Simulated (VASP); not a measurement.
Method: PBEsol GGA, VASP's PBE PAW potentials (set 64) (plane waves; VASP). For the alloy's cell: Settings: 400 eV cut-off, 9×9×3 Γ-centred mesh, tetrahedra with Blöchl corrections, potentials Zn Se S.

| end member | E (eV/atom) | V (Å³/atom) | gap (eV) |
|---|---|---|---|
| ZnS (zinc blende) | -3.7936 | 19.20 | 2.09 |
| ZnSe (zinc blende) | -3.3859 | 22.36 | 1.24 |

An ordered cell with a fraction 0.75 of the second end member relaxes to

Space group R3m, hexagonal axes (No. 160); a = b = 3.9348 Å, c = 38.5872 Å, α = β = 90.00°, γ = 120.00°

```csv
atom,site,symmetry,x,y,z
Zn,3a,3m,0.0000,0.0000,0.0027
Zn,3a,3m,0.0000,0.0000,0.2509
Zn,3a,3m,0.0000,0.0000,0.4992
Zn,3a,3m,0.0000,0.0000,0.7473
Se,3a,3m,0.0000,0.0000,0.3140
Se,3a,3m,0.0000,0.0000,0.5624
Se,3a,3m,0.0000,0.0000,0.8107
S,3a,3m,0.0000,0.0000,0.0628
```
(The calculation used a cell of 8 atoms; values per cell refer to that cell.)

### Question
Estimate the mixing energy, the deviation from a linear volume and the gap.

### Answer
Its energy is -3.4786 eV/atom, so the mixing energy is 9 meV/atom. The volume of 21.56 Å³/atom lies -0.1 % from the linear mean. The gap is 1.29 eV against a linear mean of 1.45 eV, a bowing parameter of 0.9 eV for this ordering.
